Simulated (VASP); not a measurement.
Computed with rev-vdW-DF2, VASP's PBE PAW potentials (set 64) (plane waves; VASP).

A VASP calculation is set up with these files.

File KPOINTS:
```
Automatic mesh
0
Gamma
15 15 15
0 0 0
```

### INCAR
```
# general
SYSTEM  =TiN
PREC    =Accurate
ENCUT   =520   # plane-wave cut-off (eV)
LREAL   =F
LASPH   =T

# electronic loop
EDIFF   =1E-7
NELM    =100
ALGO    =Normal   # blocked Davidson
LMAXMIX =4   # l cut-off of mixed one-centre charges

# smearing
ISMEAR  =1
SIGMA   =0.1

# functional
GGA     =MK
LUSE_VDW=T
AGGAC   =0.0
PARAM1  =0.1234568
PARAM2  =0.7114
ZAB_VDW =-1.8867

# ions
ISIF    =2

# output
LWAVE   =F
LCHARG  =F
```

### POSCAR
```
TiN
1
    0.0000000000     2.1363844182     2.1363844182
    2.1363844182     0.0000000000     2.1363844182
    2.1363844182     2.1363844182     0.0000000000
Ti N
1 1
Direct
  0.0000000000   0.0000000000   0.0000000000
  0.5000000000   0.5000000000   0.5000000000
```

POTCAR, in this order: Ti_sv N (PBE.64 set). Program: vasp_std.

The resulting files:

File OUTCAR:
```
 ion  position               nearest neighbor table
   1  0.000  0.000  0.000-   2 2.14   2 2.14   2 2.14   2 2.14   2 2.14   2 2.14
   2  0.500  0.500  0.500-   1 2.14   1 2.14   1 2.14   1 2.14   1 2.14   1 2.14
  LATTYP: Found a face centered cubic cell.
 ALAT       =     4.2727688364
 Subroutine PRICEL returns:
 Original cell was already a primitive cell.
 Subroutine GETGRP returns: Found 48 space group operations
The static configuration has the point symmetry O_h .
The dynamic configuration has the point symmetry O_h .
 Subroutine INISYM returns: Found 48 space group operations
 Subroutine IBZKPT returns following result:
 Found    120 irreducible k-points:

 Following reciprocal coordinates:
            Coordinates               Weight
  0.000000  0.000000  0.000000      1.000000
  0.066667  0.000000  0.000000      8.000000
  0.133333  0.000000  0.000000      8.000000
  0.200000  0.000000  0.000000      8.000000
  0.266667  0.000000  0.000000      8.000000
  0.333333  0.000000  0.000000      8.000000
  0.400000  0.000000  0.000000      8.000000
  0.466667  0.000000  0.000000      8.000000
  0.066667  0.066667  0.000000      6.000000
  0.133333  0.066667  0.000000     24.000000
  0.200000  0.066667  0.000000     24.000000
  0.266667  0.066667  0.000000     24.000000
  0.333333  0.066667  0.000000     24.000000
  0.400000  0.066667  0.000000     24.000000
  0.466667  0.066667  0.000000     24.000000
 -0.466667  0.066667  0.000000     24.000000
 -0.400000  0.066667  0.000000     24.000000
 -0.333333  0.066667  0.000000     24.000000
 -0.266667  0.066667  0.000000     24.000000
 -0.200000  0.066667  0.000000     24.000000
 -0.133333  0.066667  0.000000     24.000000
 -0.066667  0.066667  0.000000     12.000000
  0.133333  0.133333  0.000000      6.000000
  0.200000  0.133333  0.000000     24.000000
...
```

File OSZICAR:
```
       N       E                     dE             d eps       ncg     rms          rms(c)
DAV:   1     0.145883730339E+03    0.14588E+03   -0.88415E+03  2884   0.167E+03
DAV:   2    -0.799483541656E+01   -0.15388E+03   -0.14758E+03  3004   0.419E+02
DAV:   3    -0.208560940709E+02   -0.12861E+02   -0.12554E+02  3544   0.119E+02
DAV:   4    -0.214400809011E+02   -0.58399E+00   -0.57750E+00  3928   0.243E+01
DAV:   5    -0.214581069159E+02   -0.18026E-01   -0.18020E-01  3768   0.363E+00    0.180E+01
DAV:   6    -0.166116324700E+02    0.48465E+01   -0.33010E+01  3532   0.710E+01    0.678E+00
DAV:   7    -0.162711952184E+02    0.34044E+00   -0.38423E+00  3492   0.248E+01    0.471E+00
DAV:   8    -0.163164592525E+02   -0.45264E-01   -0.10836E+00  3184   0.148E+01    0.312E+00
DAV:   9    -0.162342311242E+02    0.82228E-01   -0.21917E-01  3164   0.708E+00    0.109E+00
DAV:  10    -0.162296057504E+02    0.46254E-02   -0.76158E-02  3196   0.407E+00    0.519E-01
DAV:  11    -0.162282002527E+02    0.14055E-02   -0.72197E-03  3316   0.118E+00    0.135E-01
DAV:  12    -0.162281126045E+02    0.87648E-04   -0.10483E-03  3992   0.498E-01    0.408E-02
DAV:  13    -0.162280992841E+02    0.13320E-04   -0.14371E-04  3728   0.173E-01    0.134E-02
DAV:  14    -0.162280993379E+02   -0.53760E-07   -0.80973E-06  3308   0.346E-02    0.254E-03
DAV:  15    -0.162280992087E+02    0.12914E-06   -0.71855E-07  3532   0.955E-03    0.122E-03
DAV:  16    -0.162280992382E+02   -0.29471E-07   -0.60898E-08  1596   0.275E-03
   1 F= -.16228099E+02 E0= -.16228227E+02  d E =0.382615E-03
```

### OUTCAR
```
------------------------ aborting loop because EDIFF is reached ----------------------------------------
  FORCE on cell =-STRESS in cart. coord.  units (eV):
  Direction    XX          YY          ZZ          XY          YZ          ZX
  --------------------------------------------------------------------------------------
  Total       -0.9762924     -0.9762924     -0.9762924     -0.0000000      0.0000000      0.0000000
  in kB      -80.2088464    -80.2088464    -80.2088464     -0.0000000      0.0000000      0.0000000
  external PRESSURE =     -80.2088464 kB  Pullay stress =       0.0000000 kB
  volume of cell :       19.50
      direct lattice vectors                 reciprocal lattice vectors
     0.000000000  2.136384418  2.136384418    -0.234040277  0.234040277  0.234040277
     2.136384418  0.000000000  2.136384418     0.234040277 -0.234040277  0.234040277
     2.136384418  2.136384418  0.000000000     0.234040277  0.234040277 -0.234040277
 POSITION                                       TOTAL-FORCE (eV/Angst)
 -----------------------------------------------------------------------------------
      0.00000      0.00000      0.00000         0.000000     -0.000000     -0.000000
      2.13638      2.13638      2.13638        -0.000000      0.000000      0.000000
 -----------------------------------------------------------------------------------
    total drift:                                0.000000     -0.000000     -0.000000
  FREE ENERGIE OF THE ION-ELECTRON SYSTEM (eV)
  ---------------------------------------------------
  free  energy   TOTEN  =       -16.2280992382 eV

  energy  without entropy=      -16.2284818531  energy(sigma->0) =      -16.22822678
```
(Selected blocks of OUTCAR.)

The compound is TiN in the rock salt structure. This cell is one point of a volume scan, at 1.03 of the reference volume. The electron count is odd and the run is not spin-polarised, which forces a metal.
